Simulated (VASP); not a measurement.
These are LDA (Ceperley-Alder, Perdew-Zunger), VASP's LDA PAW potentials (set 64) (plane waves; VASP) values and carry that method's errors.

A VASP calculation is set up with these files.

POSCAR:
```
SnSe2
1
    1.8841359939    -3.2634198232    -0.0000000000
    1.8841359939     3.2634198232    -0.0000000000
   -0.0000000000     0.0000000000     5.3824710434
Sn Se
1 2
Direct
  0.0000000000   0.0000000000   0.0000000000
  0.3333330000   0.6666670000   0.2934404782
  0.6666670000   0.3333330000   0.7065595218
```

**INCAR**
```
# general
SYSTEM =SnSe2
PREC   =Accurate
ENCUT  =500
LREAL  =.FALSE.
LASPH  =.TRUE.

# electronic loop
EDIFF  =1E-6
NELM   =100
ALGO   =Normal
LMAXMIX=4

# smearing
ISMEAR =1
SIGMA  =0.1

# ions
IBRION =2
NSW    =40
ISIF   =3
EDIFFG =-0.02
PSTRESS=50

# output
LWAVE  =.FALSE.
LCHARG =.FALSE.
```

KPOINTS:
```
K-points
0
G
  9 9 6
0 0 0
```

POTCAR, in this order: Sn_d Se (LDA.64 set). Program: vasp_std.

The resulting files:

### OSZICAR
```
       N       E                     dE             d eps       ncg     rms          rms(c)
DAV:   1     0.187733149125E+03    0.18773E+03   -0.12457E+04  2140   0.179E+03
DAV:   2     0.495368340699E+01   -0.18278E+03   -0.17965E+03  2396   0.395E+02
DAV:   3    -0.133336953814E+02   -0.18287E+02   -0.17510E+02  2627   0.114E+02
DAV:   4    -0.139128614404E+02   -0.57917E+00   -0.57869E+00  2559   0.210E+01
DAV:   5    -0.139256032120E+02   -0.12742E-01   -0.12735E-01  3135   0.321E+00    0.592E+00
DAV:   6    -0.137120748489E+02    0.21353E+00   -0.49081E-01  3171   0.769E+00    0.376E+00
DAV:   7    -0.136852655967E+02    0.26809E-01   -0.11489E-01  2493   0.222E+00    0.103E+00
DAV:   8    -0.136829377795E+02    0.23278E-02   -0.76046E-03  2669   0.903E-01    0.253E-01
DAV:   9    -0.136827157748E+02    0.22200E-03   -0.10198E-03  2262   0.222E-01    0.693E-02
DAV:  10    -0.136827194614E+02   -0.36866E-05   -0.10010E-04  2921   0.764E-02    0.219E-02
DAV:  11    -0.136827207363E+02   -0.12749E-05   -0.11837E-05  2307   0.224E-02    0.598E-03
DAV:  12    -0.136827205608E+02    0.17547E-06   -0.84157E-07  1525   0.764E-03
   1 F= -.11617073E+02 E0= -.11617165E+02  d E =-.116171E+02
       N       E                     dE             d eps       ncg     rms          rms(c)
DAV:   1    -0.136965385995E+02   -0.13818E-01   -0.10119E-01  2708   0.503E+00    0.342E-01
DAV:   2    -0.136935714757E+02    0.29671E-02   -0.57050E-03  2766   0.134E+00    0.160E-01
DAV:   3    -0.136927276484E+02    0.84383E-03   -0.26496E-03  2698   0.837E-01    0.291E-02
DAV:   4    -0.136927155953E+02    0.12053E-04   -0.12328E-04  2330   0.124E-01    0.157E-02
DAV:   5    -0.136927054650E+02    0.10130E-04   -0.90474E-06  3192   0.321E-02    0.487E-03
DAV:   6    -0.136927047777E+02    0.68723E-06   -0.10955E-06  1296   0.139E-02
   2 F= -.11617322E+02 E0= -.11617393E+02  d E =-.249369E-03
       N       E                     dE             d eps       ncg     rms          rms(c)
DAV:   1    -0.136912190183E+02    0.14864E-02   -0.27480E-03  2705   0.824E-01    0.567E-02
DAV:   2    -0.136911381717E+02    0.80847E-04   -0.15610E-04  2765   0.222E-01    0.265E-02
DAV:   3    -0.136911152557E+02    0.22916E-04   -0.71589E-05  2701   0.138E-01    0.483E-03
DAV:   4    -0.136911149170E+02    0.33867E-06   -0.32715E-06  1901   0.202E-02
   3 F= -.11617334E+02 E0= -.11617408E+02  d E =-.261154E-03
       N       E                     dE             d eps       ncg     rms          rms(c)
DAV:   1    -0.136923511618E+02   -0.12359E-02   -0.26445E-02  2121   0.103E+00    0.708E-02
DAV:   2    -0.136924067103E+02   -0.55549E-04   -0.13578E-03  2547   0.280E-01    0.314E-02
DAV:   3    -0.136923861045E+02    0.20606E-04   -0.42648E-05  2694   0.910E-02    0.166E-02
DAV:   4    -0.136923813667E+02    0.47379E-05   -0.13169E-05  3116   0.494E-02    0.418E-03
DAV:   5    -0.136923812016E+02    0.16504E-06   -0.15754E-06  1440   0.128E-02
   4 F= -.11617627E+02 E0= -.11617632E+02  d E =-.293720E-03
       N       E                     dE             d eps       ncg     rms          rms(c)
DAV:   1    -0.136943547791E+02   -0.19734E-02   -0.90666E-02  2116   0.191E+00    0.133E-01
DAV:   2    -0.136945370123E+02   -0.18223E-03   -0.46796E-03  2545   0.511E-01    0.584E-02
DAV:   3    -0.136944644251E+02    0.72587E-04   -0.15004E-04  2699   0.169E-01    0.307E-02
DAV:   4    -0.136944483188E+02    0.16106E-04   -0.46509E-05  3097   0.912E-02    0.798E-03
DAV:   5    -0.136944478788E+02    0.43996E-06   -0.69230E-06  2646   0.237E-02
   5 F= -.11617895E+02 E0= -.11617824E+02  d E =-.560843E-03
       N       E                     dE             d eps       ncg     rms          rms(c)
DAV:   1    -0.136950691146E+02   -0.62080E-03   -0.10511E-02  2123   0.651E-01    0.457E-02
DAV:   2    -0.136950900472E+02   -0.20933E-04   -0.54484E-04  2570   0.174E-01    0.198E-02
DAV:   3    -0.136950815789E+02    0.84683E-05   -0.18187E-05  2707   0.583E-02    0.103E-02
DAV:   4    -0.136950797622E+02    0.18167E-05   -0.51858E-06  2762   0.305E-02    0.282E-03
DAV:   5    -0.136950796903E+02    0.71939E-07   -0.64687E-07  1191   0.839E-03
   6 F= -.11617915E+02 E0= -.11617844E+02  d E =-.580955E-03
       N       E                     dE             d eps       ncg     rms          rms(c)
DAV:   1    -0.137000899885E+02   -0.50102E-02   -0.76576E-02  2194   0.255E+00    0.211E-01
DAV:   2    -0.136993077623E+02    0.78223E-03   -0.45140E-03  2584   0.805E-01    0.121E-01
DAV:   3    -0.136989190274E+02    0.38873E-03   -0.73678E-04  2666   0.431E-01    0.393E-02
DAV:   4    -0.136988921883E+02    0.26839E-04   -0.10260E-04  3065   0.115E-01    0.130E-02
DAV:   5    -0.136988899164E+02    0.22719E-05   -0.96009E-06  3206   0.313E-02    0.541E-03
DAV:   6    -0.136988896115E+02    0.30486E-06   -0.12974E-06  1293   0.124E-02
   7 F= -.11618152E+02 E0= -.11618120E+02  d E =-.237150E-03
```

### OUTCAR
```
------------------------ aborting loop because EDIFF is reached ----------------------------------------
  FORCE on cell =-STRESS in cart. coord.  units (eV):
  Direction    XX          YY          ZZ          XY          YZ          ZX
  --------------------------------------------------------------------------------------
  Total        2.0310889      2.0310900      2.1262178      0.0000000      0.0000000      0.0000000
  in kB       48.8069406     48.8069676     51.0928825      0.0000000      0.0000000      0.0000000
  external PRESSURE =      -0.4310698 kB  Pullay stress =      50.0000000 kB
  volume of cell :       66.67
      direct lattice vectors                 reciprocal lattice vectors
     1.884513953 -3.264074815 -0.000000000     0.265320402 -0.153182763 -0.000000000
     1.884513953  3.264074815  0.000000000     0.265320402  0.153182763  0.000000000
    -0.000000000 -0.000000000  5.419615450    -0.000000000 -0.000000000  0.184514936
 POSITION                                       TOTAL-FORCE (eV/Angst)
 -----------------------------------------------------------------------------------
     -0.00000     -0.00000      5.41962         0.000000      0.000000      0.000000
      1.88451      1.08803      1.57362        -0.000000     -0.000000      0.004354
      1.88451     -1.08803      3.84599        -0.000000      0.000000     -0.004354
 -----------------------------------------------------------------------------------
    total drift:                                0.000000      0.000000      0.000000
  FREE ENERGIE OF THE ION-ELECTRON SYSTEM (eV)
  ---------------------------------------------------
  free  energy   TOTEN  =       -13.6988896115 eV

  energy  without entropy=      -13.6987931924  energy(sigma->0) =      -13.69885747
  enthalpy is  TOTEN    =       -11.6181518366 eV   P V=        2.0807377749

 reached required accuracy - stopping structural energy minimisation
```
(Selected blocks of OUTCAR.)

CONTCAR:
```
SnSe2
   1.00000000000000
     1.8845139532586401   -3.2640748145424632   -0.0000000000000000
     1.8845139532586401    3.2640748145424632    0.0000000000000000
    -0.0000000000000000   -0.0000000000000000    5.4196154504340122
  Sn              Se
     1     2
Direct
     0.0000000000000000    0.0000000000000000    1.0000000000000000
     0.3333330000000032    0.6666669999999968    0.2903565654880316
     0.6666669999999968    0.3333330000000032    0.7096434345119684
```

**OUTCAR**
```
 val. band max:        6.3246989780   @ k =   0.0000   0.4444   0.3333

 cond. band min:       6.3998045876   @ k =   0.2222   0.0000   0.1667


 Fermi energy:         6.3864466400

 k-point     1 :       0.0000    0.0000    0.0000
  band No.  band energies     occupation
      1     -15.3036      2.00000
      2     -15.3036      2.00000
      3     -15.2602      2.00000
      4     -15.2429      2.00000
      5     -15.2429      2.00000
      6      -8.7301      2.00000
      7      -6.2422      2.00000
      8      -1.2411      2.00000
      9       5.0388      2.00000
     10       5.0389      2.00000
     11       5.2222      2.00000
     12       5.2222      2.00000
     13       6.2633      2.07090
     14       6.7725     -0.00000
     15       8.9958      0.00000
     16      10.6811      0.00000
     17      10.6811      0.00000

 k-point     2 :       0.1111   -0.0000    0.0000
  band No.  band energies     occupation
      1     -15.3103      2.00000
      2     -15.2987      2.00000
      3     -15.2563      2.00000
      4     -15.2461      2.00000
      5     -15.2420      2.00000
      6      -8.5998      2.00000
      7      -6.1716      2.00000
      8      -1.1453      2.00000
      9       3.5953      2.00000
     10       4.3791      2.00000
     11       4.5385      2.00000
     12       5.6892      2.00000
     13       6.5354     -0.05622
     14       7.8908     -0.00000
     15       9.4482      0.00000
     16      10.1655      0.00000
     17      10.7509      0.00000

 k-point     3 :       0.2222    0.0000    0.0000
  band No.  band energies     occupation
      1     -15.3290      2.00000
      2     -15.2886      2.00000
      3     -15.2566      2.00000
      4     -15.2423      2.00000
      5     -15.2372      2.00000
      6      -8.2212      2.00000
      7      -6.0104      2.00000
      8      -0.9451      2.00000
      9       1.9958      2.00000
     10       3.3824      2.00000
     11       3.6586      2.00000
...
```

Unless said otherwise, spin-orbit coupling is left out, though it shifts the bands of the heavy elements here.

The compound is SnSe2 in the 1T layered structure. This run relaxes it under an external pressure of 5 GPa. At this level it comes out as a metal with overlapping bands: the "val. band max" and "cond. band min" in OUTCAR are only the mesh's levels just below and above the Fermi energy, and their difference is no band gap. Symmetry was kept, so distortions that lower it aren't found.
